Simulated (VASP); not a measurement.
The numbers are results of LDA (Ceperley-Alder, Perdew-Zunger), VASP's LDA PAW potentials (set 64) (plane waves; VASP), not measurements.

A VASP calculation is set up with these files.

### INCAR
```
ALGO  =  Normal
EDIFF  =  1E-6
ENCUT  =  120
ISIF  =  2
ISMEAR  =  -1
ISPIN  =  2
LASPH  =  .TRUE.
LCHARG  =  .FALSE.
LMAXMIX  =  4
LORBIT  =  11
LREAL  =  .FALSE.
LWAVE  =  .FALSE.
NELM  =  100
PREC  =  Accurate
SIGMA  =  0.1
SYSTEM  =  MnAs
```

File POSCAR:
```
MnAs
1
    3.7474800000     0.0000000000     0.0000000000
   -1.8737400000     3.2454130000     0.0000000000
    0.0000000000     0.0000000000     5.7162300000
Mn As
2 2
Direct
  0.0101960000   0.0136840000  -0.0071340000
  0.0151480000   0.0019370000   0.5192440000
  0.6443760000   0.3195980000   0.7444530000
  0.3302800000   0.6647810000   0.2434370000
```

KPOINTS:
```
Automatic mesh
0
Gamma
5 5 3
0 0 0
```

POTCAR, in this order: Mn_pv As (LDA.64 set). Program: vasp_std. The INCAR's line for the spin-polarised start is left out here.

The resulting files:

### OSZICAR
```
       N       E                     dE             d eps       ncg     rms          rms(c)
DAV:   1     0.125075331393E+03    0.12508E+03   -0.10012E+04  5162   0.426E+02
DAV:   2     0.261879914527E+02   -0.98887E+02   -0.95510E+02  4946   0.154E+02
DAV:   3     0.235241028369E+02   -0.26639E+01   -0.26171E+01  4718   0.220E+01
DAV:   4     0.235031815717E+02   -0.20921E-01   -0.20826E-01  4652   0.157E+00
DAV:   5     0.235029856945E+02   -0.19588E-03   -0.19575E-03  4626   0.117E-01    0.803E+01
DAV:   6     0.530075209193E+02    0.29505E+02   -0.31093E+02  4078   0.929E+01    0.399E+01
DAV:   7     0.687787686190E+02    0.15771E+02   -0.13034E+02  4134   0.431E+01    0.241E+01
DAV:   8     0.717173989193E+02    0.29386E+01   -0.14681E+01  4224   0.224E+01    0.791E+00
DAV:   9     0.704104552008E+02   -0.13069E+01   -0.87445E+00  4018   0.175E+01    0.172E+01
DAV:  10     0.719559292184E+02    0.15455E+01   -0.58587E+00  3978   0.130E+01    0.382E+00
DAV:  11     0.719455339620E+02   -0.10395E-01   -0.24979E-01  4070   0.266E+00    0.116E+00
DAV:  12     0.719543747655E+02    0.88408E-02   -0.15288E-02  4182   0.594E-01    0.592E-01
DAV:  13     0.719545693714E+02    0.19461E-03   -0.21447E-03  4256   0.218E-01    0.283E-01
DAV:  14     0.719545616479E+02   -0.77235E-05   -0.75726E-04  4138   0.153E-01    0.194E-01
DAV:  15     0.719543756329E+02   -0.18602E-03   -0.78534E-05  4194   0.426E-02    0.150E-01
DAV:  16     0.719541018272E+02   -0.27381E-03   -0.37121E-04  4048   0.946E-02    0.104E-01
DAV:  17     0.719539994466E+02   -0.10238E-03   -0.63628E-05  4208   0.362E-02    0.661E-02
DAV:  18     0.719539400965E+02   -0.59350E-04   -0.67733E-05  4044   0.407E-02    0.433E-02
DAV:  19     0.719539162735E+02   -0.23823E-04   -0.42367E-05  4172   0.316E-02    0.254E-02
DAV:  20     0.719539077604E+02   -0.85131E-05   -0.84103E-06  3096   0.142E-02    0.122E-02
DAV:  21     0.719539056015E+02   -0.21589E-05   -0.21276E-06  2030   0.692E-03    0.630E-03
DAV:  22     0.719539048483E+02   -0.75321E-06   -0.11807E-05  2314   0.163E-02    0.640E-03
DAV:  23     0.719539039815E+02   -0.86675E-06   -0.11709E-05  2186   0.159E-02    0.452E-03
DAV:  24     0.719539035705E+02   -0.41105E-06   -0.70767E-06  2056   0.122E-02
   1 F= 0.71953904E+02 E0= 0.72037254E+02  d E =-.166700E+00  mag=     1.3139
```

File OUTCAR:
```
------------------------ aborting loop because EDIFF is reached ----------------------------------------
  FORCE on cell =-STRESS in cart. coord.  units (eV):
  Direction    XX          YY          ZZ          XY          YZ          ZX
  --------------------------------------------------------------------------------------
  Total     -541.7626518   -542.1570196   -537.4555442      0.1993469     -0.0708346      0.2385404
  in kB   -12485.3480787 -12494.4365950 -12386.0873832      4.5941070     -1.6324398      5.4973517
  external PRESSURE =  -12455.2906856 kB  Pullay stress =       0.0000000 kB
  volume of cell :       69.52
      direct lattice vectors                 reciprocal lattice vectors
     3.747480000  0.000000000  0.000000000     0.266845987  0.154063597  0.000000000
    -1.873740000  3.245413000  0.000000000     0.000000000  0.308127194  0.000000000
     0.000000000  0.000000000  5.716230000     0.000000000  0.000000000  0.174940477
 POSITION                                       TOTAL-FORCE (eV/Angst)
 -----------------------------------------------------------------------------------
      0.01257      0.04441      5.67545        -0.622978      0.210876      2.467891
      0.05314      0.00629      2.96812         0.159591     -0.569883     -2.647305
      1.81594      1.03723      4.25546         0.417860      0.304487      0.108469
     -0.00791      2.15749      1.39154         0.045528      0.054520      0.070945
 -----------------------------------------------------------------------------------
    total drift:                               -0.014137     -0.015471     -0.021689
  FREE ENERGIE OF THE ION-ELECTRON SYSTEM (eV)
  ---------------------------------------------------
  free  energy   TOTEN  =        71.9539035705 eV

  energy  without entropy=       72.1206039682  energy(sigma->0) =       72.03725377

 total charge

# of ion       s       p       d       tot
------------------------------------------
    1        0.289   6.768   6.243  13.301
    2        0.290   6.767   6.251  13.309
    3        1.276   1.336   0.079   2.691
    4        1.293   1.315   0.073   2.681
--------------------------------------------------
tot          3.149  16.187  12.646  31.982

 magnetization (x)

# of ion       s       p       d       tot
------------------------------------------
    1        0.007   0.004   0.665   0.676
    2        0.007   0.005   0.693   0.705
    3       -0.000  -0.026   0.002  -0.024
    4        0.000  -0.015   0.003  -0.012
--------------------------------------------------
tot          0.014  -0.033   1.364   1.346
```
(Selected blocks of OUTCAR.)

The cut-off of 120 eV is far too low for these potentials (the base run has 300 eV). The positive total energy and the huge negative pressure are artefacts of the small basis, not properties of MnAs, and the forces and moments can't be trusted either. The stress carries a large Pulay error, which would pull relaxed volumes low. The run has a spin-polarised start. Other spin orders were not tried in this run.

The structure comes from a computed database's MnAs entry; how it stands against other phases isn't given here. The cell was not relaxed at this level, atoms are displaced from their ideal sites. The k-mesh is coarse (spacing up to 0.39 per Å, 2π included), so the numbers may not be converged in it. The run is one of a series of settings (ENCUT = 120 against the base run), some of them coarse on purpose.
